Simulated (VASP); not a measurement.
Level of theory: PBE GGA, VASP's PBE PAW potentials (set 64) (plane waves; VASP).

VASP ran on this input.

POSCAR:
```
IrO2
1.0
  4.4194013669   0.0000000000   0.0000000000
  0.0000000000   4.4194013669   0.0000000000
  0.0000000000   0.0000000000   3.1523485888
Ir O
2 4
Cartesian
  0.0000000000   4.4194013669   3.1523485888
  2.2097006834   2.2097006834   1.5761742944
  1.3666443367   1.3666443367   0.0000000000
  3.5763450202   0.8430563467   1.5761742944
  0.8430563467   3.5763450202   1.5761742944
  3.0527570302   3.0527570302   3.1523485888
```

### INCAR
```
ALGO = Normal
EDIFF = 1E-6
EDIFFG = -0.02
ENCUT = 620
GGA = PE
IBRION = 2
ISIF = 3
ISMEAR = 1
LASPH = .True.
LCHARG = .False.
LMAXMIX = 6
LREAL = .False.
LWAVE = .False.
NELM = 100
NSW = 40
PREC = Accurate
PSTRESS = 200
SIGMA = 0.1
SYSTEM = IrO2
```

**KPOINTS**
```
Automatic mesh
0
gamma
  7 7 10
0 0 0
```

POTCAR, in this order: Ir O (PBE.64 set). Program: vasp_std.

Output

File OSZICAR:
```
       N       E                     dE             d eps       ncg     rms          rms(c)
DAV:   1     0.542951248469E+03    0.54295E+03   -0.24091E+04  3000   0.194E+03
DAV:   2     0.192015638642E+02   -0.52375E+03   -0.51325E+03  3068   0.518E+02
DAV:   3    -0.470943832623E+02   -0.66296E+02   -0.64706E+02  4387   0.178E+02
DAV:   4    -0.497912162835E+02   -0.26968E+01   -0.26534E+01  3671   0.350E+01
DAV:   5    -0.498665711323E+02   -0.75355E-01   -0.75291E-01  3979   0.602E+00    0.551E+01
DAV:   6    -0.426589780718E+02    0.72076E+01   -0.48821E+01  4526   0.630E+01    0.243E+01
DAV:   7    -0.421365992889E+02    0.52238E+00   -0.54151E+00  4553   0.281E+01    0.162E+01
DAV:   8    -0.420254502836E+02    0.11115E+00   -0.47966E-01  4761   0.780E+00    0.672E-01
DAV:   9    -0.420228748605E+02    0.25754E-02   -0.30273E-02  3611   0.127E+00    0.301E-01
DAV:  10    -0.420221232844E+02    0.75158E-03   -0.47666E-03  3874   0.866E-01    0.150E-01
DAV:  11    -0.420221290364E+02   -0.57520E-05   -0.95907E-04  4603   0.278E-01    0.499E-02
DAV:  12    -0.420221089287E+02    0.20108E-04   -0.14774E-04  4718   0.128E-01    0.119E-02
DAV:  13    -0.420221105537E+02   -0.16249E-05   -0.76247E-06  3462   0.237E-02    0.521E-03
DAV:  14    -0.420221103745E+02    0.17914E-06   -0.46410E-07  2000   0.676E-03
   1 F= -.34336461E+02 E0= -.34336439E+02  d E =-.343365E+02
```

### OUTCAR
```
------------------------ aborting loop because EDIFF is reached ----------------------------------------
  FORCE on cell =-STRESS in cart. coord.  units (eV):
  Direction    XX          YY          ZZ          XY          YZ          ZX
  --------------------------------------------------------------------------------------
  Total        7.6764397      7.6764397      7.6890767      0.0000000      0.0000000      0.0000000
  in kB      199.7603528    199.7603528    200.0891995      0.0000000      0.0000000      0.0000000
  external PRESSURE =      -0.1300316 kB  Pullay stress =     200.0000000 kB
  volume of cell :       61.57
      direct lattice vectors                 reciprocal lattice vectors
     4.419401367  0.000000000  0.000000000     0.226274990  0.000000000  0.000000000
     0.000000000  4.419401367  0.000000000     0.000000000  0.226274990  0.000000000
     0.000000000  0.000000000  3.152348589     0.000000000  0.000000000  0.317223801
  FREE ENERGIE OF THE ION-ELECTRON SYSTEM (eV)
  ---------------------------------------------------
  free  energy   TOTEN  =       -42.0221103745 eV

  energy  without entropy=      -42.0220441289  energy(sigma->0) =      -42.02208829
  enthalpy is  TOTEN    =       -34.3364614789 eV   P V=        7.6856488956

 reached required accuracy - stopping structural energy minimisation
```
(Selected blocks of OUTCAR.)

File OUTCAR:
```
 val. band max:        6.7581234004   @ k =   0.4286   0.4286   0.1000

 cond. band min:       6.8019294282   @ k =   0.4286   0.0000   0.0000


 Fermi energy:         6.7724178388

 k-point     1 :       0.0000    0.0000    0.0000
  band No.  band energies     occupation
      1     -14.8668      2.00000
      2     -13.6055      2.00000
      3     -12.3704      2.00000
      4     -12.3704      2.00000
      5      -3.4638      2.00000
      6      -3.2637      2.00000
      7      -1.5947      2.00000
      8      -1.5947      2.00000
      9      -1.5214      2.00000
     10       1.3122      2.00000
     11       1.7080      2.00000
     12       1.7080      2.00000
     13       2.9989      2.00000
     14       3.7242      2.00000
     15       3.7242      2.00000
     16       4.0764      2.00000
     17       4.2121      2.00000
     18       4.2121      2.00000
     19       4.2408      2.00000
     20       4.4039      2.00000
     21       4.5409      2.00000
     22       7.7490     -0.00000
     23       8.1073     -0.00000
     24      11.1784      0.00000
     25      11.2872      0.00000

 k-point     2 :       0.1429    0.0000    0.0000
  band No.  band energies     occupation
      1     -14.7805      2.00000
      2     -13.5902      2.00000
      3     -12.4919      2.00000
      4     -12.4288      2.00000
      5      -3.2414      2.00000
      6      -3.0918      2.00000
      7      -1.5764      2.00000
      8      -1.5654      2.00000
      9      -1.3734      2.00000
     10       1.2281      2.00000
     11       1.3469      2.00000
     12       1.4524      2.00000
     13       2.5897      2.00000
     14       3.0749      2.00000
     15       3.4282      2.00000
     16       4.2266      2.00000
     17       4.3425      2.00000
     18       4.4152      2.00000
     19       4.6078      2.00000
     20       4.7386      2.00000
     21       4.8153      2.00000
     22       7.9117     -0.00000
     23       8.1354     -0.00000
...
```

Unless said otherwise, spin-orbit coupling is left out, though it shifts the bands of the heavy elements here.

The compound is IrO2 in the rutile structure. It was relaxed first under an external pressure of 20 GPa.
